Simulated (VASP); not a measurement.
```xyz
2
Lattice="-2.9401 2.9401 1.5993 2.9401 -2.9401 1.5993 2.9401 2.9401 -1.5993" Properties=species:S:1:pos:R:3 pbc="T T T"
Sn    -0.0022     2.9409     0.8112
Sn     0.0022    -0.0007    -0.0115
```

Computed with PBE GGA, VASP's PBE PAW potentials (set 64) (plane waves; VASP). Numerical set-up: 420 eV cut-off, 13×13×9 Γ-centred mesh, Gaussian smearing of 0.10 eV, potentials Sn_d.

Energy and stress use the plane-wave basis of the starting cell.

Q: The ions, cell shape and volume are relaxed. Which structure does the run end with?

A: 
```xyz
2
Lattice="-2.9625 2.9526 1.6193 2.9607 -2.9545 1.6195 2.9670 2.9590 -1.6227" Properties=species:S:1:pos:R:3 pbc="T T T"
Sn     0.0007     2.9559     0.8191
Sn    -0.0007    -0.0024     3.2277
```
Space group Imma (74), at a tolerance of 0.03 Å. This is β-tin, whose ideal space group is I4₁/amd (141). The lower symmetry is left over from the displaced start, as the run stopped once forces were below 0.005 eV/Å, and is no sign of a distorted phase.

Q: How do energy and volume change from the first to the last step?

A: The energy (σ→0) changes by -3.2 meV/atom and the volume by +2.6 %, in 8 ionic steps.

The structure comes from a computed database's Sn entry; how it stands against other phases isn't given here. In the starting cell atoms are displaced from their ideal sites. This run relaxes it. The displaced start has only inversion symmetry, so the cell was free to distort from tetragonal. The run is one of a series of settings (EDIFF = 1E-09, EDIFFG = -0.005, ENCUT = 420, IBRION = 2, ISIF = 3, NSW = 50, KPOINTS 13×13×9 Γ-centred mesh against the base run), some of them coarse on purpose.
